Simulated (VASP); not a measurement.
The cell holds one Ca (fcc) (210) slab, with vacuum along c, ions free to move until forces fall under 0.03 eV/Å, no reconstruction beyond this cell, dipole correction on.

Here is the system:

```
CELL_PARAMETERS angstrom
      6.76656     0.00000     0.00000
      4.51104     5.04350     0.00000
      0.00000     0.00000    24.73500
ATOMIC_POSITIONS crystal
  Ca 0.44649 0.44649 0.32750
  Ca 0.74812 0.74812 0.37705
  Ca 0.05130 0.05130 0.42367
  Ca 0.35242 0.35242 0.47445
  Ca 0.64758 0.64758 0.52555
  Ca 0.94870 0.94870 0.57633
  Ca 0.25188 0.25188 0.62295
  Ca 0.55351 0.55351 0.67250
```

Level of theory: PBE GGA, VASP's PBE PAW potentials (set 64) (plane waves; VASP). Settings: 400 eV cut-off, 6×6×1 Γ-centred mesh, first-order Methfessel-Paxton smearing of 0.10 eV, potentials Ca_sv.

Slab and bulk use different k-meshes, so the surface energy is good to a few per cent at best.

The surface energy is 0.55 J/m² and the work function is 2.76 eV. The band gap (on the k-mesh) is none (metal, semimetal or under 0.01 eV).

The cell is a thin slab with vacuum, built from Ca (fcc): (210) face.
